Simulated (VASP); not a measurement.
# Li5Mg3 (R-3m) in VASP: further runs

Runs on Li5Mg3. Level: PBEsol. Tasks: single point, relaxation of cell and atoms.

Everything below comes from runs of VASP 6.6.1. Logs are shortened: lines on timing, memory, paths and dates and some standing lists are left out, and cuts for length are marked.

## (1) The cell of the first run

The structure is trigonal, space group R-3m (No. 166). Conventional cell: a = 6.156 Å, b = 6.156 Å, c = 15.006 Å, α = 90.00°, β = 90.00°, γ = 120.00°. Mg (site symmetry 2/m) has 8 Li at 3.07 to 3.08 Å and 4 Mg at 3.08 Å within 4.0 Å. Li (site symmetry -3m) has 6 Li at 3.07 Å and 6 Mg at 3.08 Å within 4.0 Å. Li (site symmetry 2/m) has 4 Mg at 3.07 Å and 8 Li at 3.07 to 3.08 Å within 4.0 Å. Li (site symmetry -3m) has 6 Mg at 3.07 Å and 6 Li at 3.08 Å within 4.0 Å.

## (2) Single point, PBEsol

INCAR reads:

```
SYSTEM = Li5Mg3
PREC = Accurate
ENCUT = 750
EDIFF = 1E-6
ISMEAR = -1
SIGMA = 0.1
LREAL = .False.
LASPH = .True.
NELM = 120
ALGO = Normal
ISIF = 2
LWAVE = .False.
LCHARG = .False.
GGA = PS
NBANDS = 20
GGA_COMPAT = .False.
```

KPOINTS reads:

```
Automatic mesh
0
Gamma
  5 5 5
  0 0 0
```

POSCAR reads:

```
Li5Mg3
1.0
    0.0140190146      4.3387314351      4.3387314351
    4.3527504497      0.0000000000      4.3527504497
    4.3527504497      4.3527504497      0.0000000000
Mg Li
3 5
Direct
    0.0000000000      0.0000000000      0.0000000000
    0.0000000000      0.0000000000      0.5000000000
    0.0000000000      0.5000000000      0.5000000000
    0.0000000000      0.5000000000      0.0000000000
    0.5000000000      0.0000000000      0.0000000000
    0.5000000000      0.0000000000      0.5000000000
    0.5000000000      0.5000000000      0.0000000000
    0.5000000000      0.5000000000      0.5000000000
```

Potentials or basis: VASP PAW PBE potentials, release 64 (Mg, Li_sv).

On the command line:

```bash
$ cat potpaw_PBE.64/Mg/POTCAR potpaw_PBE.64/Li_sv/POTCAR > POTCAR
$ mpirun -np 1 vasp_std > vasp.out
```

OUTCAR:

```text
SYSTEM = Li5Mg3
   PREC = Accurate
   ENCUT = 750
   EDIFF = 1E-6
   ISMEAR = -1
   LREAL = .False.
   LASPH = .True.
   NELM = 120
   ISIF = 2
   GGA = PS

 ion  position               nearest neighbor table
   1  0.000  0.000  0.000-   5 3.07   7 3.07   5 3.07   7 3.07   6 3.07   6 3.07   3 3.08   4 3.08
                             2 3.08   2 3.08   3 3.08   4 3.08
   2  0.000  0.000  0.500-   6 3.07   8 3.07   6 3.07   8 3.07   5 3.07   5 3.07   3 3.08   4 3.08
                             1 3.08   1 3.08   4 3.08   3 3.08
   3  0.000  0.500  0.500-   8 3.07   6 3.07   6 3.07   8 3.07   7 3.07   7 3.07   1 3.08   2 3.08
                             2 3.08   1 3.08   4 3.08   4 3.08
   4  0.000  0.500  0.000-   1 3.08   3 3.08   2 3.08   3 3.08   1 3.08   2 3.08
   5  0.500  0.000  0.000-   1 3.07   1 3.07   2 3.07   2 3.07
   6  0.500  0.000  0.500-   2 3.07   3 3.07   2 3.07   3 3.07   1 3.07   1 3.07
   7  0.500  0.500  0.000-   1 3.07   1 3.07   3 3.07   3 3.07
   8  0.500  0.500  0.500-   3 3.07   2 3.07   2 3.07   3 3.07

  LATTYP: Found a trigonal (rhomboedric) cell.
 ALAT       =     6.1359088540
 COS(alpha) =     0.4967662747

  Lattice vectors:

 A1 = (  -4.3387314351,   4.3387314351,  -0.0140190146)
 A2 = (  -4.3387314351,  -0.0140190146,   4.3387314351)
 A3 = (   0.0140190146,   4.3387314351,   4.3387314351)

Analysis of symmetry for initial positions (statically):
=====================================================================
 Subroutine PRICEL returns:
 Original cell was already a primitive cell.

 Routine SETGRP: Setting up the symmetry group for a
 trigonal (rhombohedral) supercell.

 Subroutine GETGRP returns: Found 12 space group operations
 (whereof  4 operations were pure point group operations)
 out of a pool of 12 trial point group operations.

The static configuration has the point symmetry C_2h.
 The point group associated with its full space group is D_3d.

Analysis of symmetry for dynamics (positions and initial velocities):
=====================================================================
 Subroutine PRICEL returns:
 Original cell was already a primitive cell.

 Routine SETGRP: Setting up the symmetry group for a
 trigonal (rhombohedral) supercell.

 Subroutine GETGRP returns: Found 12 space group operations
 (whereof  4 operations were pure point group operations)
 out of a pool of 12 trial point group operations.

The dynamic configuration has the point symmetry C_2h.
 The point group associated with its full space group is D_3d.

 Subroutine INISYM returns: Found 12 space group operations
[... 109 lines left out ...]
   ISIF   =      2    stress and relaxation
   ISYM   =      2    0-nonsym 1-usesym 2-fastsym
   POTIM  = 0.5000    time-step for ionic-motion
   TEBEG  =    0.0;   TEEND  =   0.0 temperature during run
   PSTRESS=    0.0 pullay stress
   NELECT =      21.0000    total number of electrons
   NUPDOWN=      -1.0000    fix difference up-down
   EMIN   =  10.00;   EMAX   =-10.00  energy-range for DOS
   EFERMI =   0.00;   METHOD = LEGACY
   ISMEAR =    -1;   SIGMA  =   0.10  broadening in eV -4-tet -1-fermi 0-gaus
   EFERMI_NEDOS =   21; number of points for ismear=-14 and -15
   IALGO  =     38    algorithm
   IMIX   =      4    mixing-type and parameters
     AMIX     =   0.40;   BMIX     =  1.00
     AMIX_MAG =   1.60;   BMIX_MAG =  1.00
  volume/ion in A,a.u.               =      20.52       138.46
  Fermi-wavevector in a.u.,A,eV,Ry     =   0.824914  1.558861  9.258530  0.680483
  Thomas-Fermi vector in A             =   1.936681
   LORBIT       =      0    0 simple, 1 ext, 2 COOP (PROOUT), +10 PAW based schemes
   GGA     = PS    functional components
   LHFCALC =     F    Hartree Fock is set to
   AEXX    =    0.0000 exact exchange contribution
   IVDW    =     0    specifies the selected vdW correction
   LEPSILON=     F    determine dielectric tensor
   LRPA    =     F    only Hartree local field effects (RPA)
 non-spin polarized calculation
  energy-cutoff  :      750.00
  volume of cell :      164.14
 maximum number of plane-waves:      7703
   NGX = 27   NGY = 27   NGZ = 27

 number of electron      20.9999990 magnetization

 Free energy of the ion-electron system (eV)
  ---------------------------------------------------
  ext. energy  EPLUGINS =         0.00000000
  ---------------------------------------------------
  free energy    TOTEN  =       -15.31007366 eV

  energy without entropy =      -15.17323549  energy(sigma->0) =      -15.24165457

 E-fermi :   1.4946     XC(G=0):  -7.7501

 val. band max:        1.4927467236   @ k =  -0.2000   0.2000   0.0000
 cond. band min:       1.5053633220   @ k =   0.4000   0.2000   0.0000
 fundamental gap:      0.0126165984
 Fermi energy:         1.4945741393

 k-point     1 :       0.0000    0.0000    0.0000
  band No.  band energies     occupation
      1     -44.3382      2.00000
      2     -44.3288      2.00000
      3     -44.3288      2.00000
      4     -44.2291      2.00000
      5     -44.1737      2.00000
      6      -3.8419      2.00000
[... 426 lines left out ...]
     19       6.3643      0.00000
     20       6.4334      0.00000

------------------------ aborting loop because EDIFF is reached ----------------------------------------

  FORCE on cell =-STRESS in cart. coord.  units (eV):
  Direction    XX          YY          ZZ          XY          YZ          ZX
  --------------------------------------------------------------------------------------
  -------------------------------------------------------------------------------------
  Total       -0.0578489     -0.0578489     -0.0578489     -0.0027743      0.0027743     -0.0027743
  in kB       -0.5646604     -0.5646604     -0.5646604     -0.0270796      0.0270796     -0.0270796
  external PRESSURE =      -0.5646604 kB  Pullay stress =       0.0000000 kB

 VOLUME and BASIS-vectors are now :
 -----------------------------------------------------------------------------
  energy-cutoff  :      750.00
  volume of cell :      164.14
      direct lattice vectors                 reciprocal lattice vectors
     0.014019015  4.338731435  4.338731435    -0.115427539  0.115427539  0.115427539
     4.352750450  0.000000000  4.352750450     0.115055778 -0.115055778  0.114684018
     4.352750450  4.352750450  0.000000000     0.115055778  0.114684018 -0.115055778

 POSITION                                       TOTAL-FORCE (eV/Angst)
 -----------------------------------------------------------------------------------
      0.00000      0.00000      0.00000        -0.000000     -0.000000      0.000000
      2.17638      2.17638      0.00000        -0.000000     -0.000000      0.000000
      4.35275      2.17638      2.17638        -0.000000     -0.000000      0.000000
      2.17638      0.00000      2.17638        -0.000000     -0.000000      0.000000
      0.00701      2.16937      2.16937        -0.000000      0.000000     -0.000000
      2.18338      4.34574      2.16937        -0.000000     -0.000000     -0.000000
      2.18338      2.16937      4.34574         0.000000     -0.000000      0.000000
      4.35976      4.34574      4.34574         0.000000     -0.000000      0.000000
 -----------------------------------------------------------------------------------
    total drift:                                0.000000      0.000000      0.000000

  FREE ENERGIE OF THE ION-ELECTRON SYSTEM (eV)
  ---------------------------------------------------
  free  energy   TOTEN  =       -15.3100736583 eV

  energy  without entropy=      -15.1732354863  energy(sigma->0) =      -15.24165457
```

OSZICAR:

```text
N       E                     dE             d eps       ncg     rms          rms(c)
DAV:   1     0.904868424920E+02    0.90487E+02   -0.10546E+04   760   0.119E+03
DAV:   2     0.493649592472E+01   -0.85550E+02   -0.82246E+02   832   0.275E+02
DAV:   3    -0.138681157709E+02   -0.18805E+02   -0.18582E+02  1428   0.549E+01
DAV:   4    -0.154143590671E+02   -0.15462E+01   -0.15398E+01  1120   0.272E+01
DAV:   5    -0.155810259367E+02   -0.16667E+00   -0.16662E+00  1256   0.533E+00    0.184E+00
DAV:   6    -0.153701979613E+02    0.21083E+00   -0.32287E-01   872   0.182E+00    0.104E+00
DAV:   7    -0.153157335965E+02    0.54464E-01   -0.13495E-01   940   0.921E-01    0.396E-01
DAV:   8    -0.153100390898E+02    0.56945E-02   -0.90683E-03   980   0.497E-01    0.313E-02
DAV:   9    -0.153100822427E+02   -0.43153E-04   -0.92936E-04  1180   0.167E-01    0.270E-02
DAV:  10    -0.153100736257E+02    0.86170E-05   -0.42727E-05   928   0.390E-02    0.639E-03
DAV:  11    -0.153100736583E+02   -0.32609E-07   -0.60838E-06  1160   0.117E-02
   1 F= -.15310074E+02 E0= -.15241655E+02  d E =-.136838E+00
```

Run time: 54 s. Hardware: 1 thread of Intel Xeon 6975P-C (Granite Rapids), shared host; peak memory 0.46 GiB.

What came out:

```
Free energy            : -15.3101 eV
Pressure               : -0.1 GPa
Band gap on the k mesh : zero (an odd number of electrons rules out a gap without spin polarisation)
```

Caveat: the PAW data sets were made with another functional, which shifts forces and pressure a little.

## (3) Relaxation of cell and atoms, PBEsol

This run uses another cell than the first one, of 22.20 Å³/atom.

INCAR reads:

```
PREC = Accurate
ENCUT = 750
EDIFF = 1E-7
ISMEAR = -1
SIGMA = 0.1
LREAL = F
LASPH = T
NELM = 120
ALGO = Normal
ISIF = 3
LWAVE = F
LCHARG = F
GGA = PS
IBRION = 2
NSW = 80
EDIFFG = -0.02
GGA_COMPAT = F
NELMIN = 4
```

KPOINTS reads:

```
regular mesh
0
Gamma
  5 5 5
```

Edit POSCAR of step 2 so:

```diff
@@ -2,5 +2,5 @@
 1.0
-    0.0140190146      4.3387314351      4.3387314351
-    4.3527504497      0.0000000000      4.3527504497
-    4.3527504497      4.3527504497      0.0000000000
+    0.0000000000      4.4612500000      4.4612500000
+    4.4612500000      0.0000000000      4.4612500000
+    4.4612500000      4.4612500000      0.0000000000
 Mg Li
```

Potentials or basis: VASP PAW PBE potentials, release 64 (Mg, Li_sv).

On the command line:

```bash
$ cat potpaw_PBE.64/Mg/POTCAR potpaw_PBE.64/Li_sv/POTCAR > POTCAR
$ mpirun -np 1 vasp_std > vasp.out
```

It took 2 min on 1 thread of Intel Xeon 6975P-C (Granite Rapids), shared host; peak memory 0.47 GiB.

It converged, with:

```yaml
Free_energy: -15.3142 eV
Relaxed_volume: 20.60 Å³/atom
Relaxed_cell: a = 6.154 Å, b = 6.153 Å, c = 6.153 Å, α = 60.00°, β = 60.01°, γ = 60.01°
Space_group_after_relaxing_to_0.1_Å: R-3m (No. 166)
Energy_gained_by_relaxing: 8.8 meV/atom
Ionic_steps: 3
Pressure_after_relaxing: -0.1 GPa
Band_gap_on_the_k_mesh: zero (an odd number of electrons rules out a gap without spin polarisation)
```

Step by step:
```
step  energy change (eV)  largest force (eV/Å)  pressure (GPa)  volume (Å³)
   1              0.0000                0.0000           -1.58       177.58
   2             -0.0449                0.0000           -1.00       172.03
   3             -0.0707                0.0000           -0.11       164.76
```

Final structure:
```yaml
crystal:
  lattice:
    - [-0.00126, 4.35185, 4.35185]
    - [4.35059, 0.00000, 4.35059]
    - [4.35059, 4.35059, 0.00000]
  atoms:
    - { symbol: Mg, position: [0.00000, 0.00000, 0.00000] }
    - { symbol: Mg, position: [0.00000, 0.00000, 0.50000] }
    - { symbol: Mg, position: [0.00000, 0.50000, 0.50000] }
    - { symbol: Li, position: [0.00000, 0.50000, 0.00000] }
    - { symbol: Li, position: [0.50000, 0.00000, 0.00000] }
    - { symbol: Li, position: [0.50000, 0.00000, 0.50000] }
    - { symbol: Li, position: [0.50000, 0.50000, 0.00000] }
    - { symbol: Li, position: [0.50000, 0.50000, 0.50000] }
```

Levels at points of the mesh, in eV from the Fermi level:
```tsv
k point	band 6	band 7	band 8	band 9	band 10	band 11	band 12	band 13	band 14	band 15
(0.00, 0.00, 0.00)	-5.33	-0.99	-0.70	-0.65	-0.65	0.46	0.46	0.92	0.92	1.16
```

Caveat: the PAW data sets were made with another functional, which shifts forces and pressure a little.
